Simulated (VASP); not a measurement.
Input of a VASP 6.6.1 run:

File INCAR:

```
ALGO = Fast ; EDIFF = 1E-6
ENCUT = 520 ; GGA = PE
ISIF = 2 ; ISMEAR = 0
LASPH = T ; LCHARG = F
LREAL = Auto ; LWAVE = F
NBANDS = 86 ; NELM = 100
PREC = Accurate ; SIGMA = 0.1
```

File KPOINTS:

```
k-points
0
Gamma
  2 2 3
```

Contents of POSCAR:

```
Zr2Tl4Pb2S7
1.0
   -0.0819050000      8.0771690000      0.0561090000
    7.8103390000     -4.1156380000     -0.0668620000
    2.2523800000     -0.0656010000     -6.3577210000
Pb Tl Zr S
2 4 2 7
Direct
    0.6234748284      0.0000480299      0.7586604284
    0.3862071183      0.9998934710      0.2505693185
    0.6274319454      0.5041605222      0.7599069538
    0.1229014789      0.4996375795      0.7325590587
    0.3795812072      0.5043236782      0.2236530719
    0.8774206974      0.4948670253      0.2754184084
    0.1214805544      0.0004039474      0.7450110100
    0.8750233413      0.9956004937      0.2512184546
    0.1964398810      0.1882726401      0.9959617228
    0.0034540138      0.8170875110      0.4904840423
    0.8029046051      0.8041141910      1.0045314180
    0.9796872630      0.1939489723      0.4840449048
    0.4579504280      0.2234865229      0.5240221118
    0.2363895810      0.7956156248      0.9599045210
    0.5423505355      0.7797103766      0.4725884874
```

Potentials or basis: VASP PAW PBE potentials, release 64 (Pb_d, Tl_d, Zr_sv, S).

Run with:

```console
$ cat potpaw_PBE.64/Pb_d/POTCAR potpaw_PBE.64/Tl_d/POTCAR potpaw_PBE.64/Zr_sv/POTCAR potpaw_PBE.64/S/POTCAR > POTCAR
$ mpirun -np 1 vasp_std > vasp.out
```

Task: Predict the band gap on the k mesh.

Result: 0.15 eV, direct.

Task: Estimate the largest force.

Result: 0.717 eV/Å.

Task: Predict the pressure.

Result: 1.7 GPa.

Forces in eV/Å, atoms in the order of the input:
```
Pb   0.467 -0.215 -0.341
Pb   0.293  0.423  0.499
Tl  -0.245  0.113 -0.209
Tl  -0.074 -0.139 -0.147
Tl  -0.012 -0.014 -0.035
Tl  -0.115 -0.123  0.252
Zr   0.387 -0.008  0.057
Zr  -0.407  0.319 -0.327
S    0.278 -0.335  0.197
S   -0.311  0.072 -0.142
S   -0.062 -0.193  0.016
S    0.150  0.152  0.124
S   -0.100 -0.236 -0.166
S   -0.267  0.027 -0.096
S    0.019  0.159  0.318
```

Caveat: the k mesh is coarse (spacing up to 0.45 Å⁻¹), so the values aren't converged; spin-orbit coupling is left out, which as a rule narrows the gap of such compounds by several tenths of an eV.

Timing: the PBE single point behind this (15 atoms in its input) took 23 min of wall time on one MPI rank of Intel Xeon Platinum 8259CL (Skylake/Cascade Lake). The host was shared with other jobs, which can slow a run.
